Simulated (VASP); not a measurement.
Band gaps of SrO (space group Fm-3m) from VASP (PAW), without and with spin-orbit coupling. Semilocal levels are at their own relaxed cell, hybrids and mBJ at PBE's; 0.00 means no gap at that level.

The cell of the PBEsol run:

```
CELL_PARAMETERS angstrom
      0.00000     2.56699     2.56699
      2.56699     0.00000     2.56699
      2.56699     2.56699     0.00000
ATOMIC_POSITIONS crystal
  Sr 0.00000 0.00000 0.00000
  O  0.50000 0.50000 0.50000
```

```tsv
level	gap without SOC (eV)	gap with SOC (eV)	shift (eV)
PBEsol	3.15	?	?
```

**Question.** Fill in the missing entries.

**Answer.** 
- PBEsol, gap with SOC (eV): 3.13
- PBEsol, shift (eV): -0.02

Only levels that ran to the end are used. Left out are those held back, those with too coarse a band path, GW runs whose mesh misses a band edge, hybrids' fits of cells that aren't cubic and levels without matching references; a question may draw on a part of the rest.

The structure comes from a measured SrO entry (Fm-3m) of the Crystallography Open Database, whose conditions weren't checked. It was relaxed first. Symmetry was kept, so distortions that lower it aren't found.
